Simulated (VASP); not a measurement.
**SiGeF: single point with revPBE**

The system is SiGeF.

```
CELL_PARAMETERS angstrom
3.28943 0.00000 0.00000
0.00000 3.28943 0.00000
0.00000 0.00000 7.44353
ATOMIC_POSITIONS crystal
Ge 0.25392 0.25390 0.60433
Ge 0.74038 0.74348 0.38762
Si 0.74564 0.23278 0.00535
Si 0.24731 0.75133 0.00523
F 0.25188 0.24290 0.24857
F 0.76876 0.76745 0.74115
```

The cell was built by a generator and needn't be a form met in nature.

```yaml
Program: VASP 6.6.1
Task: single point
Functional: revPBE
Potentials_or_basis: VASP PAW PBE potentials, release 64 (Ge_d, Si, F)
Cutoff: 520 eV
k_mesh: 4 × 4 × 2
Occupations: fermi-dirac, width 0.05 eV
Spin: no spin polarisation
Dipole_correction: no
Further_INCAR_settings: ALGO = Normal; EDIFF = 1e-06; NBANDS = 34
```

The pressure is 20.9 GPa. The largest force is 1.102 eV/Å. The band gap on the k mesh is none (metal or under the smearing width).

Forces on the atoms (eV/Å):
```
Ge  -0.038 -0.011 -0.993
Ge   0.070  0.019  1.099
Si   0.049  0.780 -0.335
Si  -0.130 -0.857 -0.314
F    0.015  0.035  0.280
F    0.033  0.035  0.263
```

Stress tensor (GPa, compression positive):
```
21.05  0.11 -0.60
 0.11 20.39 -1.04
-0.60 -1.04 21.13
```

Levels at points of the mesh, in eV from the Fermi level:
| k point | band 21 | band 22 | band 23 | band 24 | band 25 | band 26 | band 27 | band 28 | band 29 | band 30 |
| --- | --- | --- | --- | --- | --- | --- | --- | --- | --- | --- |
| (0.00, 0.00, 0.00) | -3.99 | -0.77 | -0.76 | -0.63 | -0.17 | 1.54 | 2.42 | 2.42 | 3.52 | 5.32 |
| (0.50, 0.00, 0.00) | -4.72 | -4.50 | -1.02 | -0.93 | 1.72 | 1.90 | 2.54 | 2.67 | 3.84 | 4.06 |
| (0.00, 0.50, 0.00) | -4.78 | -4.44 | -1.01 | -0.94 | 1.52 | 2.10 | 2.57 | 2.63 | 3.85 | 4.02 |
| (0.50, 0.50, 0.00) | -4.77 | -4.73 | -3.41 | -3.32 | -1.50 | -1.48 | 1.14 | 1.22 | 2.73 | 2.76 |
| (0.00, 0.00, 0.50) | -4.02 | -2.33 | -0.73 | -0.70 | 1.57 | 2.40 | 2.41 | 2.83 | 3.82 | 4.46 |
| (0.50, 0.00, 0.50) | -3.65 | -3.56 | -0.33 | -0.09 | 0.61 | 0.77 | 1.71 | 1.86 | 4.38 | 4.63 |
| (0.00, 0.50, 0.50) | -3.68 | -3.54 | -0.32 | -0.09 | 0.64 | 0.73 | 1.50 | 2.07 | 4.38 | 4.64 |
| (0.50, 0.50, 0.50) | -4.56 | -4.29 | -4.20 | -4.16 | -1.82 | -1.81 | 2.06 | 2.09 | 2.74 | 2.78 |

Wall time 48 s on 1 thread of Intel(R) Xeon(R) Platinum 8488C (Sapphire Rapids), on a shared host, peak memory 0.2 GiB.

Caveat: the k mesh is coarse (spacing up to 0.48 Å⁻¹), so the values aren't converged; so large a pressure means that the cell lies far from this level's equilibrium, or that cutoff or potentials fall short; the potentials were made for another functional, which shifts forces and pressure.
